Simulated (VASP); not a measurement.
Method: revPBE GGA, VASP's PBE PAW potentials (set 64) (plane waves; VASP).

A VASP calculation is set up with these files.

**INCAR**
```
ISMEAR  =  -5
LCHARG  =  .TRUE.
LWAVE  =  .FALSE.
ALGO  =  Normal
SYSTEM  =  HfS2
LEFG  =  .TRUE.
LORBIT  =  11
ENCUT  =  520
GGA  =  RE   # revPBE
NEDOS  =  601   # DOS grid
EDIFF  =  1E-7   # SCF stop (eV)
LREAL  =  .FALSE.   # projection in real space or not
LMAXMIX  =  6
PREC  =  Accurate
NELM  =  100   # most electronic steps
ISIF  =  2   # forces and stress, cell fixed
LASPH  =  .TRUE.
```

KPOINTS:
```
Automatic mesh
0
Gamma
8 8 3
0 0 0
```

### POSCAR
```
HfS2
15.6239290
  0.1174562498  -0.2034401781   0.0000000000
  0.1174562498   0.2034401781   0.0000000000
  0.0000000000   0.0000000000   0.5000000135
Hf S
1 2
Cart
  0.0000000000   0.0000000000   0.0000000000
  0.1174562498   0.0678135283   0.0924181764
  0.1174562498  -0.0678135283   0.4075818371
```

POTCAR, in this order: Hf_pv S (PBE.64 set). Program: vasp_std.

Output

File OUTCAR:
```
 ion  position               nearest neighbor table
   1  0.000  0.000  0.000-   2 2.56   3 2.56   3 2.56   2 2.56   3 2.56   2 2.56
   2  0.333  0.667  0.185-   1 2.56   1 2.56   1 2.56
   3  0.667  0.333  0.815-   1 2.56   1 2.56   1 2.56
  LATTYP: Found a hexagonal cell.
 ALAT       =     3.6702560224
 C/A-ratio  =     2.1284522560
 Subroutine PRICEL returns:
 Original cell was already a primitive cell.
 Subroutine GETGRP returns: Found 12 space group operations
The static configuration has the point symmetry D_3d.
The dynamic configuration has the point symmetry D_3d.
 Subroutine INISYM returns: Found 12 space group operations
 Subroutine IBZKPT returns following result:
 Found     25 irreducible k-points:

 Following reciprocal coordinates:
            Coordinates               Weight
  0.000000  0.000000  0.000000      1.000000
  0.125000  0.000000  0.000000      6.000000
  0.250000  0.000000  0.000000      6.000000
  0.375000  0.000000  0.000000      6.000000
  0.500000  0.000000  0.000000      3.000000
  0.125000  0.125000  0.000000      6.000000
  0.250000  0.125000  0.000000     12.000000
  0.375000  0.125000  0.000000     12.000000
  0.250000  0.250000  0.000000      6.000000
  0.375000  0.250000  0.000000      6.000000
  0.000000  0.000000  0.333333      2.000000
  0.125000  0.000000  0.333333      6.000000
  0.000000  0.125000  0.333333      6.000000
  0.250000  0.000000  0.333333      6.000000
  0.000000  0.250000  0.333333      6.000000
  0.375000  0.000000  0.333333      6.000000
  0.000000  0.375000  0.333333      6.000000
  0.500000  0.000000  0.333333      6.000000
  0.125000  0.125000  0.333333     12.000000
  0.250000  0.125000  0.333333     12.000000
 -0.125000  0.375000  0.333333     12.000000
  0.375000  0.125000  0.333333     12.000000
...
```

**OSZICAR**
```
       N       E                     dE             d eps       ncg     rms          rms(c)
DAV:   1     0.102901714663E+03    0.10290E+03   -0.10839E+04   790   0.125E+03
DAV:   2    -0.168374869322E+02   -0.11974E+03   -0.11711E+03   996   0.247E+02
DAV:   3    -0.239138263034E+02   -0.70763E+01   -0.70637E+01  1051   0.568E+01
DAV:   4    -0.240270963993E+02   -0.11327E+00   -0.11323E+00  1030   0.793E+00
DAV:   5    -0.240305693547E+02   -0.34730E-02   -0.34726E-02  1073   0.129E+00    0.470E+01
DAV:   6    -0.222062942255E+02    0.18243E+01   -0.59750E+00   918   0.122E+01    0.359E+01
DAV:   7    -0.221943091575E+02    0.11985E-01   -0.20591E+00   996   0.892E+00    0.368E+00
DAV:   8    -0.221131273047E+02    0.81182E-01   -0.41841E-01   848   0.390E+00    0.197E+00
DAV:   9    -0.221115659595E+02    0.15613E-02   -0.32733E-02  1140   0.123E+00    0.106E+00
DAV:  10    -0.221114195419E+02    0.14642E-03   -0.36543E-03  1002   0.340E-01    0.327E-01
DAV:  11    -0.221113407189E+02    0.78823E-04   -0.10581E-03  1071   0.200E-01    0.314E-01
DAV:  12    -0.221112913172E+02    0.49402E-04   -0.10710E-04  1060   0.686E-02    0.155E-01
DAV:  13    -0.221112710265E+02    0.20291E-04   -0.31734E-05  1030   0.406E-02    0.200E-02
DAV:  14    -0.221112641427E+02    0.68838E-05   -0.73814E-06  1093   0.198E-02    0.844E-03
DAV:  15    -0.221112639992E+02    0.14348E-06   -0.25988E-07   930   0.430E-03    0.481E-03
DAV:  16    -0.221112640085E+02   -0.92787E-08   -0.15469E-07   927   0.272E-03
   1 F= -.22111264E+02 E0= -.22111264E+02  d E =0.000000E+00
```

**OUTCAR**
```
------------------------ aborting loop because EDIFF is reached ----------------------------------------
  FORCE on cell =-STRESS in cart. coord.  units (eV):
  Direction    XX          YY          ZZ          XY          YZ          ZX
  --------------------------------------------------------------------------------------
  Total        0.0121885      0.0121885      0.0344001      0.0000000      0.0000000      0.0000000
  in kB        0.2142782      0.2142782      0.6047644      0.0000000      0.0000000      0.0000000
  external PRESSURE =       0.3444402 kB  Pullay stress =       0.0000000 kB
  volume of cell :       91.13
      direct lattice vectors                 reciprocal lattice vectors
     1.835128107 -3.178534898  0.000000000     0.272460543 -0.157305179  0.000000000
     1.835128107  3.178534898  0.000000000     0.272460543  0.157305179  0.000000000
     0.000000000  0.000000000  7.811964711     0.000000000  0.000000000  0.128008771
  FREE ENERGIE OF THE ION-ELECTRON SYSTEM (eV)
  ---------------------------------------------------
  free  energy   TOTEN  =       -22.1112640085 eV

  energy  without entropy=      -22.1112640085  energy(sigma->0) =      -22.11126401

 total charge

# of ion       s       p       d       tot
------------------------------------------
    1        0.306   6.499   1.385   8.190
    2        1.342   2.434   0.000   3.775
    3        1.342   2.434   0.000   3.775
--------------------------------------------------
tot          2.990  11.366   1.385  15.741

 Electric field gradients after diagonalization (V/A^2)
 (convention: |V_zz| > |V_xx| > |V_yy|)
----------------------------------------------------------------------
 ion       V_xx      V_yy      V_zz     asymmetry (V_yy - V_xx)/ V_zz
----------------------------------------------------------------------
   1       6.830     6.827   -13.657       0.000
   2       3.387     3.386    -6.773       0.000
   3       3.387     3.386    -6.773       0.000
```
(Selected blocks of OUTCAR.)

Without a dispersion term in the relaxation, distances and binding between the weakly bound layers, chains or molecules are unreliable, and so is what depends on them.

The compound is HfS2 in the 1T layered structure. It was relaxed first, which changed the volume by +37 %.
